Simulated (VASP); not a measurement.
Consider the following.

```
CELL_PARAMETERS angstrom
      0.00000     2.65428     2.65428
      2.65428     0.00000     2.65428
      2.65428     2.65428     0.00000
ATOMIC_POSITIONS crystal
  La 0.00000 0.00000 0.00000
```

All values below come from PBEsol GGA, VASP's PBE PAW potentials (set 64) (plane waves; VASP 6.6.1). Numerical set-up: 400 eV cut-off, 11×11×11 Γ-centred mesh, first-order Methfessel-Paxton smearing of 0.10 eV, potentials La.

Energy and stress use the plane-wave basis of the starting cell.

Question: The ions, cell shape and volume are relaxed. What does this cell relax into?

Answer: 
```
CELL_PARAMETERS angstrom
      0.00000     2.57538     2.57538
      2.57538     0.00000     2.57538
      2.57538     2.57538     0.00000
ATOMIC_POSITIONS crystal
  La 0.00000 0.00000 0.00000
```
Space group Fm-3m (225), at a tolerance of 0.03 Å.

Question: How do energy and volume change from the first to the last step?

Answer: The energy (σ→0) changes by -25.4 meV/atom and the volume by -8.7 %, in 3 ionic steps.

The structure was generated: La was put into the fcc type (Fm-3m), which need not be its known phase. This run relaxes it. Symmetry was kept, so distortions that lower it aren't found.
